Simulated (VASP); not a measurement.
Calculation: PBE GGA, VASP's PBE PAW potentials (set 64) (plane waves; VASP).

The input files of a VASP run:

**KPOINTS**
```
Automatic mesh
0
Gamma
6 6 4
0 0 0
```

### INCAR
```
ALGO = Normal
EDIFF = 1E-7
ENCUT = 480
GGA = PE
ISIF = 2
ISMEAR = 0
LASPH = .True.
LCHARG = .False.
LMAXMIX = 4
LREAL = .False.
LWAVE = .False.
NELM = 100
PREC = Accurate
SIGMA = 0.05
SYSTEM = Te
```

POSCAR:
```
Te
5.9565980
  0.3806131163  -0.6592412025   0.0000000000
  0.3806131163   0.6592412025   0.0000000000
  0.0000000000   0.0000000000   1.0000000464
Te
3
Cartesian
  0.4819719880  -0.4836825010   0.6666670309
  0.5585084892   0.0000000000  -0.0251821594
  0.4819719880   0.4836825010   0.3333330155
```

POTCAR, in this order: Te (PBE.64 set). Program: vasp_std.

What VASP printed:

**OUTCAR**
```
 ion  position               nearest neighbor table
   1  0.000  0.266  0.667-   2 2.78   3 2.88   2 3.45   2 3.45   3 3.53   3 3.53
   2  0.734  0.734  0.975-   1 2.78   3 2.99   1 3.45   1 3.45   3 3.62   3 3.62
   3  0.266  0.000  0.333-   1 2.88   2 2.99   1 3.53   1 3.53   2 3.62   2 3.62
  LATTYP: Found a hexagonal cell.
 ALAT       =     4.5343183815
 C/A-ratio  =     1.3136700548
 Subroutine PRICEL returns:
 Original cell was already a primitive cell.
 Subroutine GETGRP returns: Found  1 space group operations
The static configuration has the point symmetry C_1 .
The dynamic configuration has the point symmetry C_1 .
 Subroutine INISYM returns: Found  1 space group operations
 Subroutine IBZKPT returns following result:
 Found     76 irreducible k-points:

 Following reciprocal coordinates:
            Coordinates               Weight
  0.000000  0.000000  0.000000      1.000000
  0.166667  0.000000  0.000000      2.000000
  0.000000  0.166667  0.000000      2.000000
 -0.166667  0.166667  0.000000      2.000000
  0.333333  0.000000  0.000000      2.000000
  0.000000  0.333333  0.000000      2.000000
 -0.333333  0.333333  0.000000      2.000000
  0.500000  0.000000  0.000000      1.000000
  0.000000  0.500000  0.000000      1.000000
  0.500000  0.500000  0.000000      1.000000
  0.166667  0.166667  0.000000      2.000000
 -0.166667  0.333333  0.000000      2.000000
 -0.333333  0.166667  0.000000      2.000000
  0.333333  0.166667  0.000000      2.000000
 -0.166667  0.500000  0.000000      2.000000
  0.500000  0.333333  0.000000      2.000000
 -0.333333  0.500000  0.000000      2.000000
  0.166667  0.333333  0.000000      2.000000
  0.500000 -0.166667  0.000000      2.000000
  0.333333  0.333333  0.000000      2.000000
  0.000000  0.000000  0.250000      2.000000
  0.166667  0.000000  0.250000      2.000000
...
```

**OSZICAR**
```
       N       E                     dE             d eps       ncg     rms          rms(c)
DAV:   1     0.763094723810E+02    0.76309E+02   -0.62656E+03  1976   0.103E+03
DAV:   2    -0.394097490383E+01   -0.80250E+02   -0.77168E+02  2593   0.152E+02
DAV:   3    -0.929295757816E+01   -0.53520E+01   -0.53118E+01  2391   0.448E+01
DAV:   4    -0.939753204070E+01   -0.10457E+00   -0.10443E+00  2539   0.751E+00
DAV:   5    -0.939920953212E+01   -0.16775E-02   -0.16775E-02  2405   0.896E-01    0.116E+01
DAV:   6    -0.937365397416E+01    0.25556E-01   -0.38113E-02  2156   0.137E+00    0.730E+00
DAV:   7    -0.937118976730E+01    0.24642E-02   -0.53083E-02  2106   0.156E+00    0.428E-01
DAV:   8    -0.937086534135E+01    0.32443E-03   -0.52777E-03  2096   0.484E-01    0.321E-01
DAV:   9    -0.937064201270E+01    0.22333E-03   -0.71184E-04  2301   0.172E-01    0.133E-01
DAV:  10    -0.937068754726E+01   -0.45535E-04   -0.15259E-04  2046   0.801E-02    0.159E-02
DAV:  11    -0.937068888251E+01   -0.13352E-05   -0.11423E-05  2231   0.226E-02    0.857E-03
DAV:  12    -0.937068978594E+01   -0.90343E-06   -0.17663E-06  2021   0.927E-03    0.405E-03
DAV:  13    -0.937068992198E+01   -0.13604E-06   -0.38723E-07  2076   0.423E-03    0.139E-03
DAV:  14    -0.937068996789E+01   -0.45910E-07   -0.95791E-08  1493   0.215E-03
   1 F= -.93706900E+01 E0= -.93705556E+01  d E =-.268821E-03
```

### OUTCAR
```
------------------------ aborting loop because EDIFF is reached ----------------------------------------
  FORCE on cell =-STRESS in cart. coord.  units (eV):
  Direction    XX          YY          ZZ          XY          YZ          ZX
  --------------------------------------------------------------------------------------
  Total        0.2091610      0.1349065      0.1893236      0.4091001     -0.0602484     -0.9576862
  in kB        3.1596453      2.0379353      2.8599760      6.1799819     -0.9101297    -14.4670789
  external PRESSURE =       2.6858522 kB  Pullay stress =       0.0000000 kB
  volume of cell :      106.06
      direct lattice vectors                 reciprocal lattice vectors
     2.267159327 -3.926834828  0.000000000     0.220540301 -0.127329012  0.000000000
     2.267159327  3.926834828  0.000000000     0.220540301  0.127329012  0.000000000
     0.000000000  0.000000000  5.956598277     0.000000000  0.000000000  0.167881055
 POSITION                                       TOTAL-FORCE (eV/Angst)
 -----------------------------------------------------------------------------------
      0.60375      1.04573      3.97107         0.166674      0.109793     -0.446710
      3.32681      0.00000      5.80660        -0.126393     -0.117076      0.746688
      0.60375     -1.04573      1.98553        -0.040281      0.007284     -0.299978
 -----------------------------------------------------------------------------------
    total drift:                                0.000011      0.000017     -0.000028
  FREE ENERGIE OF THE ION-ELECTRON SYSTEM (eV)
  ---------------------------------------------------
  free  energy   TOTEN  =        -9.3706899679 eV

  energy  without entropy=       -9.3704211467  energy(sigma->0) =       -9.37055556
```
(Selected blocks of OUTCAR.)

The compound is Te in the trig structure. This cell was strained or had an atom moved on purpose.
